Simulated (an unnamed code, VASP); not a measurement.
# Ti2NO2 (Ti2NO2 MXene bilayer, AA): VASP beside the unnamed code, part 2 of 2

Aim: how closely do two programs agree when they are given the same cell, functional and k mesh? The structure shown is the start of the unnamed-code relaxation below; VASP solves that cell, so the two are compared at the walk's first step.

VASP 6.6.1 and the unnamed code.

So far: The structure; the unnamed code: relaxation, PBE with D3(BJ).

## (3) VASP: single point, PBE with D3(BJ), start cell

Level of this step: PBE with D3(BJ), zero-moment start; plane waves and PAW (O, Ti_sv, N) (VASP).

The same cell, functional, mesh and smearing now go to VASP, with its own data sets.

Lines of VASP's logs that name or quote its potential files are left out.

Contents of INCAR:

```
SYSTEM = Ti2NO2
PREC = Accurate
ENCUT = 520
EDIFF = 1E-06
NELM = 200
ISMEAR = -1
SIGMA = 0.05
LREAL = .FALSE.
ALGO = Normal
GGA = PE
IVDW = 12
NBANDS = 56
ISPIN = 2
MAGMOM = 0 0 0 0 0 0 0 0 -0 -0
LASPH = .TRUE.
LMAXMIX = 4
LORBIT = 11
LWAVE = .FALSE.
LCHARG = .FALSE.
ISIF = 2
LDIPOL = .TRUE.
IDIPOL = 3
DIPOL = 0.5 0.5 0.5
LVHAR = .TRUE.
GGA_COMPAT = .FALSE.
NELMDL = -8
KPAR = 2
```

Contents of POSCAR:

```
Ti2NO2
1.0
    3.0287400000      0.0000000000      0.0000000000
   -1.5143700000      2.6229660000      0.0000000000
    0.0000000000      0.0000000000     55.6316830000
O Ti N
4 4 2
Direct
    0.3333333333      0.6666666667      0.3891667272
    0.6666666667      0.3333333333      0.4739357067
    0.3333333333      0.6666666667      0.5260642753
    0.6666666667      0.3333333333      0.6108332728
    0.6666666667      0.3333333333      0.4100695821
    0.3333333333      0.6666666667      0.4530328698
    0.6666666667      0.3333333333      0.5469671302
    0.3333333333      0.6666666667      0.5899304179
    0.0000000000      0.0000000000      0.4315512259
    0.0000000000      0.0000000000      0.5684487741
```

Contents of KPOINTS:

```
Automatic mesh
0
Gamma
12 12 1
0 0 0
```

Potentials, in the order of the species: O, Ti_sv and N (PBE family, release 64).

Command:

```console
mpirun -np 2 vasp_std
```

Numbers of over 12 decimals in the logs are rounded to 6 here.

The log of the run:

```text
[banner, memory and clock lines left out]
running    2 mpi-ranks, on    1 nodes
 distrk:  each k-point on    1 cores,    2 groups
 distr:  one band on    1 cores,    1 groups

 POSCAR found type information on POSCAR O TiN
 POSCAR found :  3 types and      10 ions
 LDA part: xc-table for (Slater+PW92), standard interpolation
|                                                                             |
|           W    W    AA    RRRRR   N    N  II  N    N   GGGG   !!!           |
|           W    W   A  A   R    R  NN   N  II  NN   N  G    G  !!!           |
|           W    W  A    A  R    R  N N  N  II  N N  N  G       !!!           |
|           W WW W  AAAAAA  RRRRR   N  N N  II  N  N N  G  GGG   !            |
|           WW  WW  A    A  R   R   N   NN  II  N   NN  G    G                |
|           W    W  A    A  R    R  N    N  II  N    N   GGGG   !!!           |
|                                                                             |
|     One of the lattice vectors is very long (>50 A), but AMIN is rather     |
|     large. This can spoil convergence since charge sloshing might occur     |
|     along the long lattice vector. If problems with convergence are         |
|     observed, try to decrease AMIN to a smaller value (e.g. 0.01).          |
|     Note: This warning only applies if the self-consistency cycle is        |
|     used.                                                                   |
|                                                                             |

 POSCAR, INCAR and KPOINTS ok, starting setup
 FFT: planning ... GRIDC
 FFT: planning ... GRID_SOFT
 FFT: planning ... GRID
 WAVECAR not read
 entering main loop
       N       E                     dE             d eps       ncg     rms          rms(c)
DAV:   1     0.102388173088E+04    0.10239E+04   -0.40744E+04  4960   0.132E+03
DAV:   2     0.649433281176E+02   -0.95894E+03   -0.92168E+03  5088   0.409E+02
DAV:   3    -0.101203221481E+03   -0.16615E+03   -0.16362E+03  6040   0.166E+02
DAV:   4    -0.115618835770E+03   -0.14416E+02   -0.14386E+02  6720   0.459E+01
DAV:   5    -0.117031606328E+03   -0.14128E+01   -0.14125E+01  6648   0.114E+01
DAV:   6    -0.117083247865E+03   -0.51642E-01   -0.51641E-01  6632   0.252E+00
DAV:   7    -0.117085051149E+03   -0.18033E-02   -0.18033E-02  6448   0.394E-01
DAV:   8    -0.117085092294E+03   -0.41145E-04   -0.41145E-04  6696   0.729E-02    0.373E+01
DAV:   9    -0.955530586369E+02    0.21532E+02   -0.16478E+02  6064   0.788E+01    0.238E+01
DAV:  10    -0.929472963800E+02    0.26058E+01   -0.54351E+01  6088   0.473E+01    0.134E+01
DAV:  11    -0.903520223092E+02    0.25953E+01   -0.76910E+00  6160   0.195E+01    0.502E+00
DAV:  12    -0.908812531927E+02   -0.52923E+00   -0.55981E+00  6608   0.147E+01    0.637E+00
DAV:  13    -0.905087756641E+02    0.37248E+00   -0.24588E+00  6176   0.796E+00    0.375E+00
DAV:  14    -0.903800427048E+02    0.12873E+00   -0.99884E-01  6240   0.536E+00    0.111E+00
[...]
DAV:  26    -0.903657895334E+02   -0.26401E-04   -0.17381E-06  3280   0.547E-03    0.228E-03
DAV:  27    -0.903658153524E+02   -0.25819E-04   -0.40166E-07  2896   0.421E-03    0.212E-03
DAV:  28    -0.903658251126E+02   -0.97602E-05   -0.19181E-07  2496   0.202E-03    0.143E-03
DAV:  29    -0.903658384137E+02   -0.13301E-04   -0.56405E-07  2888   0.221E-03    0.682E-04
DAV:  30    -0.903658414586E+02   -0.30449E-05   -0.87646E-08  2376   0.131E-03    0.502E-04
DAV:  31    -0.903658434140E+02   -0.19554E-05   -0.49098E-08  2264   0.892E-04    0.225E-04
DAV:  32    -0.903658445085E+02   -0.10945E-05   -0.28664E-08  2312   0.589E-04    0.155E-04
DAV:  33    -0.903658450689E+02   -0.56034E-06   -0.13878E-08  2216   0.447E-04
   1 F= -.92876857E+02 E0= -.92857388E+02  d E =-.389382E-01  mag=    -0.0000
```

Parts of OUTCAR (step 3):

```text
ion  position               nearest neighbor table
   1  0.333  0.667  0.389-   5 2.10   5 2.10   5 2.10
   2  0.667  0.333  0.474-   6 2.10   6 2.10   6 2.10
   3  0.333  0.667  0.526-   7 2.10   7 2.10   7 2.10
   4  0.667  0.333  0.611-   8 2.10   8 2.10   8 2.10
   5  0.667  0.333  0.410-   1 2.10   1 2.10   1 2.10   9 2.12   9 2.12   9 2.12
   6  0.333  0.667  0.453-   2 2.10   2 2.10   2 2.10   9 2.12   9 2.12   9 2.12
   7  0.667  0.333  0.547-   3 2.10   3 2.10   3 2.10  10 2.12  10 2.12  10 2.12
   8  0.333  0.667  0.590-   4 2.10   4 2.10   4 2.10  10 2.12  10 2.12  10 2.12
   9  0.000  0.000  0.432-   5 2.12   5 2.12   6 2.12   6 2.12   5 2.12   6 2.12
  10  0.000  0.000  0.568-   8 2.12   8 2.12   7 2.12   7 2.12   8 2.12   7 2.12

  LATTYP: Found a hexagonal cell.
 ALAT       =     3.0287400000
 C/A-ratio  =    18.3679295681

 Subroutine GETGRP returns: Found 12 space group operations
 (whereof 12 operations were pure point group operations)

The static configuration has the point symmetry D_3d.

 Found     19 irreducible k-points:

   k-points           NKPTS =     19   k-points in BZ     NKDIM =     19   number of bands    NBANDS=     56

   dimension x,y,z NGX =    24 NGY =   24 NGZ =  420
   dimension x,y,z NGXF=    48 NGYF=   48 NGZF=  840

   ENCUT  =  520.0 eV  38.22 Ry    6.18 a.u.   5.63  5.63103.44*2*pi/ulx,y,z

   NELECT =      82.0000    total number of electrons

 k-points in reciprocal lattice and weights: Automatic mesh
   0.00000000  0.00000000  0.00000000       0.007
   0.08333333  0.00000000  0.00000000       0.042
   0.16666667  0.00000000  0.00000000       0.042
   0.25000000 -0.00000000  0.00000000       0.042
   0.33333333 -0.00000000  0.00000000       0.042
   0.41666667  0.00000000  0.00000000       0.042
   0.50000000 -0.00000000  0.00000000       0.021
   0.08333333  0.08333333  0.00000000       0.042
   0.16666667  0.08333333  0.00000000       0.083
[...]
0.33333333  0.25000000  0.00000000       0.083
   0.33333333  0.33333333  0.00000000       0.014

 dipolmoment           0.000000      0.000000      0.000005 electrons x Angstroem

 average (electrostatic) potential at core
       1 -78.9643       2 -78.9672       3 -78.9672       4 -78.9641       5 -85.9092
       6 -85.9079       7 -85.9078       8 -85.9091       9 -73.3852      10 -73.3851

 E-fermi :  -3.8806

 spin component 1
 k-point     1 :       0.0000    0.0000    0.0000
  band No.  band energies     occupation
    ...
     36      -5.6660      1.00000
     37      -5.5551      1.00000
     38      -5.5551      1.00000
     39      -5.5436      1.00000
     40      -5.5436      1.00000
     41      -3.7808      0.11958
     42      -3.7808      0.11958
     43      -3.7790      0.11589
     44      -3.7790      0.11589
     45      -3.1984      0.00000
    ...

 k-point     2 :       0.0833    0.0000    0.0000
  band No.  band energies     occupation
    ...
     36      -5.9815      1.00000
     37      -5.7643      1.00000
     38      -5.7516      1.00000
     39      -5.7446      1.00000
     40      -5.5335      1.00000
     41      -3.7469      0.06455
     42      -3.7337      0.05035
     43      -3.5619      0.00170
     44      -3.5585      0.00159
     45      -3.1464      0.00000
    ...

 k-point     3 :       0.1667    0.0000    0.0000
  band No.  band energies     occupation
    ...
     38      -6.1062      1.00000
     39      -5.6539      1.00000
     40      -5.5758      1.00000
     41      -3.9428      0.77638
     42      -3.9054      0.62178
     43      -3.1899      0.00000
     44      -3.1852      0.00000
     45      -2.8414      0.00000
     46      -2.7973      0.00000
     47      -2.3511      0.00000
    ...

 k-point     4 :       0.2500   -0.0000    0.0000
  band No.  band energies     occupation
    ...
     38      -6.3281      1.00000
     39      -5.9705      1.00000
     40      -5.9698      1.00000
     41      -4.1967      0.99821
     42      -4.1466      0.99513
     43      -2.8687      0.00000
     44      -2.8651      0.00000
     45      -2.4830      0.00000
     46      -2.4532      0.00000
     47      -2.3251      0.00000
    ...

 k-point     5 :       0.3333   -0.0000    0.0000
  band No.  band energies     occupation
    ...
     38      -6.3839      1.00000
     39      -6.2278      1.00000
     40      -6.2016      1.00000
     41      -4.4219      0.99998
     42      -4.3626      0.99993
     43      -2.5437      0.00000
     44      -2.5423      0.00000
     45      -2.4388      0.00000
     46      -2.4158      0.00000
     47      -2.1339      0.00000
    ...

 k-point     6 :       0.4167    0.0000    0.0000
  band No.  band energies     occupation
    ...
     38      -6.3620      1.00000
     39      -6.2762      1.00000
     40      -6.2548      1.00000
     41      -4.5613      1.00000
     42      -4.5002      1.00000
     43      -2.5426      0.00000
     44      -2.5160      0.00000
     45      -2.2494      0.00000
     46      -2.2491      0.00000
     47      -1.8474      0.00000
    ...

 Edisp (eV)   -2.51101

  Total     -11.53762   -11.53762   -11.60523     0.00000     0.00000    -0.00000
  in kB     -41.82635   -41.82635   -42.07145     0.00000     0.00000    -0.00000
  external pressure =      -41.91 kB  Pullay stress =        0.00 kB

  energy-cutoff  :      520.00
  volume of cell :      441.95
      direct lattice vectors                 reciprocal lattice vectors
     3.028740000  0.000000000  0.000000000     0.330170302  0.190623897  0.000000000
    -1.514370000  2.622966000  0.000000000     0.000000000  0.381247794  0.000000000
     0.000000000  0.000000000 55.631683000     0.000000000  0.000000000  0.017975368

 POSITION                                       TOTAL-FORCE (eV/Angst)
 -----------------------------------------------------------------------------------
     -0.00000      1.74864     21.65000         0.000000     -0.000000      3.047880
      1.51437      0.87432     26.36584        -0.000000      0.000000     -3.033185
     -0.00000      1.74864     29.26584         0.000000     -0.000000      3.033185
      1.51437      0.87432     33.98168        -0.000000     -0.000000     -3.047880
      1.51437      0.87432     22.81286        -0.000000      0.000000     -3.730601
     -0.00000      1.74864     25.20298        -0.000000      0.000000      3.823098
      1.51437      0.87432     30.42870         0.000000     -0.000000     -3.823098
     -0.00000      1.74864     32.81882        -0.000000      0.000000      3.730601
      0.00000      0.00000     24.00792        -0.000000      0.000000      0.003982
      0.00000      0.00000     31.62376        -0.000000      0.000000     -0.003982
 -----------------------------------------------------------------------------------
    total drift:                                0.000000      0.000000      0.001792

  FREE ENERGIE OF THE ION-ELECTRON SYSTEM (eV)
  ---------------------------------------------------
  free  energy   TOTEN  =       -92.8768571668 eV

  energy  without entropy=      -92.8379190029  energy(sigma->0) =      -92.85738808

 vacuum level on the upper side and lower side of the slab         3.494         3.494

 total charge
# of ion       s       p       d       tot
------------------------------------------
    1        1.581   3.333   0.000   4.915
    2        1.582   3.334   0.000   4.915
    3        1.582   3.334   0.000   4.915
    4        1.581   3.333   0.000   4.915
    5        2.185   6.218   1.808  10.212
    6        2.185   6.218   1.809  10.212
    7        2.185   6.218   1.809  10.212
    8        2.185   6.218   1.808  10.212
    9        1.252   2.512   0.000   3.764
   10        1.252   2.512   0.000   3.764
--------------------------------------------------
tot         17.571  43.230   7.234  68.036

 magnetization (x)
# of ion       s       p       d       tot
------------------------------------------
    1        0.000   0.000   0.000   0.000
    2        0.000   0.000   0.000   0.000
    3        0.000   0.000   0.000   0.000
    4        0.000   0.000   0.000   0.000
    5       -0.000  -0.000  -0.000  -0.000
    6       -0.000  -0.000  -0.000  -0.000
    7       -0.000  -0.000  -0.000  -0.000
    8       -0.000  -0.000  -0.000  -0.000
    9        0.000   0.000   0.000   0.000
   10        0.000   0.000   0.000   0.000
--------------------------------------------------
tot          0.000   0.000  -0.000  -0.000

[... 2 further parts left out ...]
```

This run allows spin, but its moments start at zero, where symmetry between the spins tends to hold them, although Ti can carry a moment.

## (4) Differences

Known differences besides the potentials themselves: the unnamed code cuts the interaction across the vacuum, VASP repeats the sheet with a dipole correction (LDIPOL); the cutoff is 420 eV in the unnamed code and 520 eV in VASP. Total energies have different zeros and are not compared.

Forces (eV/Å; atoms numbered as in POSCAR):

| atom | unnamed code x, y, z | VASP x, y, z |
| --- | --- | --- |
| O1 | 0.000, 0.000, 3.095 | 0.000, 0.000, 3.048 |
| O2 | 0.000, 0.000, -3.080 | 0.000, 0.000, -3.033 |
| O3 | 0.000, 0.000, 3.080 | 0.000, 0.000, 3.033 |
| O4 | 0.000, 0.000, -3.095 | 0.000, 0.000, -3.048 |
| Ti5 | 0.000, 0.000, -3.741 | 0.000, 0.000, -3.731 |
| Ti6 | 0.000, 0.000, 3.834 | 0.000, 0.000, 3.823 |
| Ti7 | 0.000, 0.000, -3.834 | 0.000, 0.000, -3.823 |
| Ti8 | 0.000, 0.000, 3.741 | 0.000, 0.000, 3.731 |
| N9 | 0.000, 0.000, 0.004 | 0.000, 0.000, 0.004 |
| N10 | 0.000, 0.000, -0.004 | 0.000, 0.000, -0.004 |

The forces differ by 18 meV/Å r.m.s., which is 1.0 % of the r.m.s. force of 1.771 eV/Å (both taken over all components). Moments aren't recorded for both runs of this pair, so they may hold unlike magnetic states. Where the cell holds vacuum, a pressure given here is an average over it and none of the material.

## (5) Results

* r.m.s. force difference (single point, PBE with D3(BJ), start cell): 1.00 % of the r.m.s. force

In words: The r.m.s. force difference is 1.00 % of the r.m.s. force (single point, PBE with D3(BJ), start cell), within the 3 % picked in this series as the mark of a large difference. Such differences can come from data sets, numerical settings and the points named under the comparisons, not from the functional's error against experiment.

[Lines on the potential files, build, host, timing and source positions are cut from VASP's logs without a mark.]

[Logs are printed without paths, hosts, clocks, repeated set-up lines and the standing remarks that a program may print on its own settings, such as how far it seeks lower states.]

[Hosts, paths, dates, database ids (printed as entryN), source tags and the programs' standing remarks are cut or masked in the printed files.]

[VASP runs that did not converge can be left out without a line of their own.]
